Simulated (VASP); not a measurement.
Here is the system:

```
CELL_PARAMETERS angstrom
      4.15692     0.00000     0.00000
     -2.07846     3.60000     0.00000
      0.00000     0.00000    16.00000
ATOMIC_POSITIONS crystal
  Se 0.00000 0.00000 0.50000
  Se 0.66667 0.33333 0.50000
```

Calculation: r2SCAN meta-GGA, VASP's PBE PAW potentials (set 64) (plane waves; VASP 6.6.1). Numerical set-up: 400 eV cut-off, 7×7×1 Γ-centred mesh, Gaussian smearing of 0.050 eV, potentials Se.

The cell holds a wide vacuum, so values per volume refer to the whole cell.

The ions and cell shape at fixed volume are relaxed. What does this cell relax into?

```
CELL_PARAMETERS angstrom
      4.45767     0.00000     0.00000
     -2.22883     3.86045     0.00000
      0.00000     0.00000    13.91388
ATOMIC_POSITIONS crystal
  Se 0.00000 0.00000 0.50000
  Se 0.66667 0.33333 0.50000
```

How much energy does the relaxation gain?

The energy (σ→0) changes by -164.2 meV/atom, in 5 ionic steps.

```csv
step,E(σ→0) (eV),max force (eV/Å),pressure (GPa),volume (Å³)
1,-27.0119,0.000,2.33,239.44
2,-27.2850,0.000,0.74,239.44
3,-27.3383,0.000,0.17,239.44
4,-27.3402,0.000,-0.06,239.44
5,-27.3404,0.000,-0.01,239.44
```

The cell is a hypothetical flat honeycomb sheet of selenium with vacuum, run without spin polarisation. Symmetry makes the forces zero and keeps the sheet flat, so buckling was not tested. The sheet expands in its plane, and c shrinks only because the volume is fixed: that change is in the vacuum and is no property of the sheet.
